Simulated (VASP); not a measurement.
Here is the system:

```cif
data_Ir4
_chemical_formula_sum 'Ir4'
_space_group_name_H-M_alt 'Fm-3m'
_space_group_IT_number 225
_space_group_name_Hall '-F 4 2 3'
_cell_length_a 3.87223
_cell_length_b 3.87223
_cell_length_c 3.87223
_cell_angle_alpha 90.000
_cell_angle_beta 90.000
_cell_angle_gamma 90.000
loop_
_atom_site_label
_atom_site_type_symbol
_atom_site_symmetry_multiplicity
_atom_site_Wyckoff_symbol
_atom_site_fract_x
_atom_site_fract_y
_atom_site_fract_z
_atom_site_occupancy
Ir1 Ir 4 a 0.00000 0.00000 0.00000 1
```
(The calculation used a cell of 1 atom; values per cell refer to that cell.)

Method: PBE GGA, VASP's PBE PAW potentials (set 64) (plane waves; VASP). Numerical set-up: 480 eV cut-off, 16×16×16 Γ-centred mesh, first-order Methfessel-Paxton smearing of 0.10 eV, potentials Ir.

Each relaxation starts from this cell, which is not quite at zero pressure: the calculation gives 0.25 GPa for it, so the volume changes below are counted from that pressure. Other phases were not tried.

Problem. The cell is relaxed at 1 GPa. What happens?

Solution. The volume per atom goes from 14.52 to 14.48 Å³ (-0.2 %), and the cell becomes a = b = c = 3.8695 Å, α = β = γ = 90.00°, space group Fm-3m.

Problem. The cell is relaxed at 2 GPa. What happens?

Solution. The volume per atom goes from 14.52 to 14.44 Å³ (-0.5 %), and the cell becomes a = 3.8659 Å, b = 3.8659 Å, c = 3.8659 Å, α = 90.00°, β = 90.00°, γ = 90.00°, space group Fm-3m.

Failed runs are left out, and for metals the shear rows, which the mesh's noise covers.

The compound is Ir in the fcc structure.
